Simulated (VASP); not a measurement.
G0W0@PBE gap of AlN (zinc blende) on a 4×4×4 Γ-centred mesh, against NBANDS, at ENCUTGW = 200 and NOMEGA = 64; VASP with its GW potentials, 500 eV. The gap is the smallest on this mesh. Fit it as a straight line in 1/NBANDS.

| NBANDS | gap (eV) |
|---|---|
| 96 | 4.661 |
| 144 | 4.708 |
| 224 | 4.751 |
| 320 | 4.755 |

Question: Fit the rows as the text says and predict the value at 448.

Answer: The intercept is 4.804 eV. It is only the line's extrapolation, not a converged limit: at fixed ENCUTGW and plane-wave cutoff the gap can level off sooner than 1/NBANDS suggests. The line misses the rows by up to 0.008 and gives 4.773 at 448. The run gave 4.767, -0.006 from the line.

Left out are failed runs, those that VASP or the mesh makes unfit, and the lowest settings.

The compound is AlN in the zinc blende structure, a metastable form; wurtzite is the usual one. The cell was not relaxed at this level.
